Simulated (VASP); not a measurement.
# CdHgS2 (alpha-NaFeO2 type (invented)) (R-3m) in VASP: single point with LDA

Aim: the single point of CdHgS2 (alpha-NaFeO2 type (invented)) with LDA.

Program: VASP 6.6.1. These are calculated values, not measurements. Logs are shortened: lines on timing, memory, paths and dates and some standing lists are left out, and cuts for length are marked.

### 1 The cell of the first run

Symmetry: R-3m, No. 166, trigonal system. The conventional cell has a = 3.801 Å, b = 3.801 Å, c = 18.601 Å, α = 90.00°, β = 90.00°, γ = 120.00°. Within 3.5 Å of Cd (site symmetry -3m) lie 6 S at 2.67 Å. Within 3.6 Å of Hg (site symmetry -3m) lie 6 S at 2.71 Å. Within 3.5 Å of S (site symmetry 3m) lie 3 Cd at 2.67 Å and 3 Hg at 2.71 Å.

### 2 Single point, LDA

INCAR reads:

```
SYSTEM = CdHgS2
PREC = Accurate ; ENCUT = 520
EDIFF = 1E-6 ; ISMEAR = 0
SIGMA = 0.1 ; LREAL = .False.
LASPH = .True. ; NELM = 100
ALGO = Normal ; ISIF = 2
LWAVE = .False. ; LCHARG = .False.
GGA = CA ; NBANDS = 26
```

KPOINTS reads:

```
regular mesh
0
Gamma
  15 15 15
  0 0 0
```

POSCAR reads:

```
CdHgS2
1.0
    1.9007451649      1.0973955742      6.2003649698
   -1.9007451649      1.0973955742      6.2003649698
    0.0000000000     -2.1947916236      6.2003648857
Cd Hg S
1 1 2
Direct
    1.0000000000      0.0000000000      0.0000000000
    0.5000000000      0.5000000000      0.5000000000
    0.2517851643      0.2517851643      0.2517851643
    0.7482148357      0.7482148357      0.7482148357
```

Potentials or basis: VASP PAW LDA potentials, release 64 (Cd, Hg, S).

Run with:

```bash
$ cat potpaw_LDA.64/Cd/POTCAR potpaw_LDA.64/Hg/POTCAR potpaw_LDA.64/S/POTCAR > POTCAR
$ mpirun -np 1 vasp_std > vasp.out
```

OUTCAR:

```text
SYSTEM = CdHgS2
   PREC = Accurate
   ENCUT = 520
   EDIFF = 1E-6
   ISMEAR = 0
   LREAL = .False.
   LASPH = .True.
   NELM = 100
   ISIF = 2
   GGA = CA

 ion  position               nearest neighbor table
   1  0.000  0.000  0.000-   4 2.67   3 2.67   4 2.67   4 2.67   3 2.67   3 2.67   2 3.80   2 3.80
                             2 3.80   2 3.80   2 3.80   2 3.80
   2  0.500  0.500  0.500-   3 2.71   4 2.71   3 2.71   3 2.71   4 2.71   4 2.71   1 3.80   1 3.80
                             1 3.80   1 3.80   1 3.80   1 3.80
   3  0.252  0.252  0.252-   1 2.67   1 2.67   1 2.67   2 2.71   2 2.71   2 2.71
   4  0.748  0.748  0.748-   1 2.67   1 2.67   1 2.67   2 2.71   2 2.71   2 2.71

  LATTYP: Found a trigonal (rhomboedric) cell.
 ALAT       =     6.5773577512
 COS(alpha) =     0.8329775478

  Lattice vectors:

 A1 = (   1.9007451649,   1.0973955742,   6.2003649698)
 A2 = (  -1.9007451649,   1.0973955742,   6.2003649698)
 A3 = (   0.0000000000,  -2.1947916236,   6.2003648857)

Analysis of symmetry for initial positions (statically):
=====================================================================
 Subroutine PRICEL returns:
 Original cell was already a primitive cell.

 Routine SETGRP: Setting up the symmetry group for a
 trigonal (rhombohedral) supercell.

 Subroutine GETGRP returns: Found 12 space group operations
 (whereof 12 operations were pure point group operations)
 out of a pool of 12 trial point group operations.

The static configuration has the point symmetry D_3d.

Analysis of symmetry for dynamics (positions and initial velocities):
=====================================================================
 Subroutine PRICEL returns:
 Original cell was already a primitive cell.

 Routine SETGRP: Setting up the symmetry group for a
 trigonal (rhombohedral) supercell.

 Subroutine GETGRP returns: Found 12 space group operations
 (whereof 12 operations were pure point group operations)
 out of a pool of 12 trial point group operations.

The dynamic configuration has the point symmetry D_3d.

 Subroutine INISYM returns: Found 12 space group operations
 (whereof 12 operations are pure point group operations),
 and found     1 'primitive' translations

----------------------------------------------------------------------------------------

                                     Primitive cell

  volume of cell :      77.5989

  direct lattice vectors                    reciprocal lattice vectors
     1.900745165  1.097395574  6.200364970     0.263054727  0.151874716  0.053760280
    -1.900745165  1.097395574  6.200364970    -0.263054727  0.151874716  0.053760280
     0.000000000 -2.194791624  6.200364886     0.000000000 -0.303749436  0.053760269

  length of vectors
     6.577357751  6.577357751  6.577357751     0.308470236  0.308470236  0.308470236

  position of ions in fractional coordinates (direct lattice)
     0.000000000  0.000000000  0.000000000
     0.500000000  0.500000000  0.500000000
     0.251785164  0.251785164  0.251785164
     0.748214836  0.748214836  0.748214836

  ion indices of the primitive-cell ions
   primitive index   ion index
                 1           1
                 2           2
                 3           3
                 4           4

----------------------------------------------------------------------------------------

 KPOINTS: regular mesh

Automatic generation of k-mesh.
 Grid dimensions read from file:
 generate k-points for:   15   15   15

 Generating k-lattice:

  Cartesian coordinates                     Fractional coordinates (reciprocal lattice)
     0.017536982  0.010124981  0.003584019     0.066666667 -0.000000000 -0.000000000
    -0.017536982  0.010124981  0.003584019    -0.000000000  0.066666667 -0.000000000
     0.000000000 -0.020249962  0.003584018     0.000000000  0.000000000  0.066666667

  Length of vectors
     0.020564682  0.020564682  0.020564682

  Shift w.r.t. Gamma in fractional coordinates (k-lattice)
     0.000000000  0.000000000  0.000000000

 Subroutine IBZKPT returns following result:
 ===========================================

 Found    344 irreducible k-points:

 Following reciprocal coordinates:
            Coordinates               Weight
  0.000000  0.000000  0.000000      1.000000
  0.066667 -0.000000 -0.000000      6.000000
  0.133333 -0.000000 -0.000000      6.000000
  0.200000  0.000000 -0.000000      6.000000
  0.266667 -0.000000 -0.000000      6.000000
  0.333333  0.000000 -0.000000      6.000000
[... 16 lines left out ...]
  0.133333  0.133333 -0.000000      6.000000
  0.200000  0.133333 -0.000000     12.000000
 [... further k-points ...]
   k-points           NKPTS =    344   k-points in BZ     NKDIM =    344   number of bands    NBANDS=     26
   number of dos      NEDOS =    301   number of ions     NIONS =      4
   total plane-waves  NPLWV = 125000
   dimension x,y,z NGX =    50 NGY =   50 NGZ =   50
   dimension x,y,z NGXF=   100 NGYF=  100 NGZF=  100
   ions per type =               1   1   2
   NGX,Y,Z   is equivalent  to a cutoff of  12.64, 12.64, 12.64 a.u.
   NGXF,Y,Z  is equivalent  to a cutoff of  25.28, 25.28, 25.28 a.u.
 SYSTEM =  CdHgS2
   PREC   = accura    normal or accurate (medium, high low for compatibility)
   ISTART =      0    job   : 0-new  1-cont  2-samecut
   ICHARG =      2    charge: 1-file 2-atom 10-const
   ISPIN  =      1    spin polarized calculation?
   LNONCOLLINEAR =      F non collinear calculations
   LSORBIT =      F    spin-orbit coupling
   LASPH  =      T    aspherical Exc in radial PAW
   ENCUT  =  520.0 eV  38.22 Ry    6.18 a.u.  12.23 12.23 12.23*2*pi/ulx,y,z
   NELM   =    100;   NELMIN=  2; NELMDL= -5     # of ELM steps
   EDIFF  = 0.1E-05   stopping-criterion for ELM
   LREAL  =      F    real-space projection
   EDIFFG = 0.1E-04   stopping-criterion for IOM
   NSW    =      0    number of steps for IOM
   IBRION =     -1    ionic relax: 0-MD 1-quasi-New 2-CG
   NFREE  =      0    steps in history (QN), initial steepest desc. (CG)
   ISIF   =      2    stress and relaxation
   ISYM   =      2    0-nonsym 1-usesym 2-fastsym
   POTIM  = 0.5000    time-step for ionic-motion
   TEBEG  =    0.0;   TEEND  =   0.0 temperature during run
   PSTRESS=    0.0 pullay stress
   NELECT =      36.0000    total number of electrons
   NUPDOWN=      -1.0000    fix difference up-down
   EMIN   =  10.00;   EMAX   =-10.00  energy-range for DOS
   EFERMI =   0.00;   METHOD = LEGACY
   ISMEAR =     0;   SIGMA  =   0.10  broadening in eV -4-tet -1-fermi 0-gaus
   EFERMI_NEDOS =   21; number of points for ismear=-14 and -15
   IALGO  =     38    algorithm
   IMIX   =      4    mixing-type and parameters
     AMIX     =   0.40;   BMIX     =  1.00
     AMIX_MAG =   1.60;   BMIX_MAG =  1.00
  volume/ion in A,a.u.               =      19.40       130.92
  Fermi-wavevector in a.u.,A,eV,Ry     =   1.267332  2.394910 21.852735  1.606131
  Thomas-Fermi vector in A             =   2.400486
   LORBIT       =      0    0 simple, 1 ext, 2 COOP (PROOUT), +10 PAW based schemes
   GGA     = CA    functional components
   LHFCALC =     F    Hartree Fock is set to
   AEXX    =    0.0000 exact exchange contribution
   IVDW    =     0    specifies the selected vdW correction
   LEPSILON=     F    determine dielectric tensor
   LRPA    =     F    only Hartree local field effects (RPA)
 non-spin polarized calculation
 Gauss-broadening in eV      SIGMA  =   0.10
  energy-cutoff  :      520.00
  volume of cell :       77.60
 maximum number of plane-waves:      2107
 NGX is ok and might be reduce to    50
   NGX = 25   NGY = 25   NGZ = 25

 number of electron      36.0000002 magnetization

 Free energy of the ion-electron system (eV)
  ---------------------------------------------------
  ext. energy  EPLUGINS =         0.00000000
  ---------------------------------------------------
  free energy    TOTEN  =       -12.96400760 eV

  energy without entropy =      -12.95616886  energy(sigma->0) =      -12.96008823

 E-fermi :   3.8249     XC(G=0): -11.1103

 val. band max:        3.8240952479   @ k =  -0.4000  -0.4667   0.0667
 cond. band min:       3.8261714840   @ k =  -0.4000  -0.4000   0.2667
 fundamental gap:      0.0020762361
 Fermi energy:         3.8249043372

 k-point     1 :       0.0000    0.0000    0.0000
  band No.  band energies     occupation
      1      -9.8347      2.00000
      2      -8.4157      2.00000
      3      -4.5040      2.00000
      4      -4.4540      2.00000
      5      -4.4540      2.00000
      6      -4.0842      2.00000
[... 18 lines left out ...]
     25      13.1391      0.00000
     26      13.1992      0.00000

 k-point     2 :       0.0667   -0.0000   -0.0000
  band No.  band energies     occupation
      1      -9.7927      2.00000
      2      -8.4248      2.00000
      3      -4.4828      2.00000
      4      -4.4443      2.00000
      5      -4.4273      2.00000
      6      -4.0888      2.00000
[... 18 lines left out ...]
     25      13.0024      0.00000
     26      13.1067      0.00000

 k-point     3 :       0.1333   -0.0000   -0.0000
  band No.  band energies     occupation
      1      -9.6709      2.00000
      2      -8.4473      2.00000
      3      -4.4475      2.00000
      4      -4.4189      2.00000
      5      -4.3449      2.00000
      6      -4.1040      2.00000
[... 18 lines left out ...]
     25      12.3304      0.00000
     26      12.6850      0.00000

 k-point     4 :       0.2000    0.0000   -0.0000
  band No.  band energies     occupation
      1      -9.4823      2.00000
      2      -8.4724      2.00000
      3      -4.4164      2.00000
      4      -4.3878      2.00000
      5      -4.2418      2.00000
      6      -4.1343      2.00000
[... 18 lines left out ...]
     25      11.5878      0.00000
     26      12.3420      0.00000

 k-point     5 :       0.2667   -0.0000   -0.0000
  band No.  band energies     occupation
      1      -9.2504      2.00000
      2      -8.4913      2.00000
      3      -4.3915      2.00000
      4      -4.3641      2.00000
      5      -4.1927      2.00000
      6      -4.1333      2.00000
[... 18 lines left out ...]
     25      11.5408      0.00000
     26      12.0677      0.00000

 k-point     6 :       0.3333    0.0000   -0.0000
  band No.  band energies     occupation
      1      -9.0086      2.00000
      2      -8.5029      2.00000
      3      -4.3636      2.00000
      4      -4.3539      2.00000
      5      -4.2360      2.00000
      6      -4.0436      2.00000
[... 427 lines left out ...]
 k-point    21 :      -0.1333    0.0667    0.0000
  band No.  band energies     occupation
      1      -9.5600      2.00000
      2      -8.4582      2.00000
      3      -4.4296      2.00000
      4      -4.3624      2.00000
      5      -4.3045      2.00000
      6      -4.1128      2.00000
[... 18 lines left out ...]
     25      11.6353      0.00000
     26      12.3759      0.00000

 k-point    22 :      -0.0667    0.0667    0.0000
  band No.  band energies     occupation
      1      -9.7139      2.00000
      2      -8.4354      2.00000
      3      -4.4550      2.00000
      4      -4.4068      2.00000
      5      -4.3922      2.00000
      6      -4.0960      2.00000
[... 18 lines left out ...]
     25      12.4465      0.00000
     26      13.2402      0.00000

 k-point    23 :       0.1333    0.1333   -0.0000
  band No.  band energies     occupation
      1      -9.6542      2.00000
      2      -8.4774      2.00000
      3      -4.4098      2.00000
      4      -4.4028      2.00000
      5      -4.3778      2.00000
      6      -4.0981      2.00000
[... 18 lines left out ...]
     25      12.6099      0.00000
     26      12.6188      0.00000

 k-point    24 :       0.2000    0.1333   -0.0000
  band No.  band energies     occupation
      1      -9.5306      2.00000
      2      -8.5053      2.00000
      3      -4.4140      2.00000
      4      -4.3475      2.00000
      5      -4.3209      2.00000
      6      -4.1077      2.00000
[... 18 lines left out ...]
     25      11.7917      0.00000
     26      12.2049      0.00000

 [... further k-points ...]

------------------------ aborting loop because EDIFF is reached ----------------------------------------

  FORCE on cell =-STRESS in cart. coord.  units (eV):
  Direction    XX          YY          ZZ          XY          YZ          ZX
  --------------------------------------------------------------------------------------
  -------------------------------------------------------------------------------------
  Total        0.3684154      0.3684154      0.3707593      0.0000000     -0.0000000      0.0000000
  in kB        7.6066365      7.6066365      7.6550304      0.0000000     -0.0000000      0.0000000
  external PRESSURE =       7.6227678 kB  Pullay stress =       0.0000000 kB

 VOLUME and BASIS-vectors are now :
 -----------------------------------------------------------------------------
  energy-cutoff  :      520.00
  volume of cell :       77.60
      direct lattice vectors                 reciprocal lattice vectors
     1.900745165  1.097395574  6.200364970     0.263054727  0.151874716  0.053760280
    -1.900745165  1.097395574  6.200364970    -0.263054727  0.151874716  0.053760280
     0.000000000 -2.194791624  6.200364886     0.000000000 -0.303749436  0.053760269

 POSITION                                       TOTAL-FORCE (eV/Angst)
 -----------------------------------------------------------------------------------
      0.00000      0.00000      0.00000         0.000000     -0.000000     -0.000000
      0.00000     -0.00000      9.30055         0.000000     -0.000000     -0.000000
      0.00000     -0.00000      4.68348         0.000000     -0.000000      0.007210
      0.00000     -0.00000     13.91762         0.000000      0.000000     -0.007210
 -----------------------------------------------------------------------------------
    total drift:                                0.000000      0.000000      0.000000

  FREE ENERGIE OF THE ION-ELECTRON SYSTEM (eV)
  ---------------------------------------------------
  free  energy   TOTEN  =       -12.9640076037 eV

  energy  without entropy=      -12.9561688626  energy(sigma->0) =      -12.96008823
```

It took 13 min on 1 thread of Intel Xeon 6975P-C (Granite Rapids), shared host; peak memory 0.82 GiB.

What came out:

```yaml
Free_energy: -12.9640 eV
Pressure: 0.8 GPa
Largest_force: 0.007 eV/Å
Band_gap_on_the_k_mesh: zero (bands 18 and 19 overlap by 0.27 eV)
```

Forces in eV/Å, atoms in the order of the input:
```
Cd   0.000  0.000  0.000
Hg   0.000  0.000  0.000
S    0.000  0.000  0.007
S    0.000  0.000 -0.007
```

Caveat: semilocal functionals underestimate gaps, so a narrow gap can read as zero; spin-orbit coupling is left out, which moves the levels of the heavy elements.
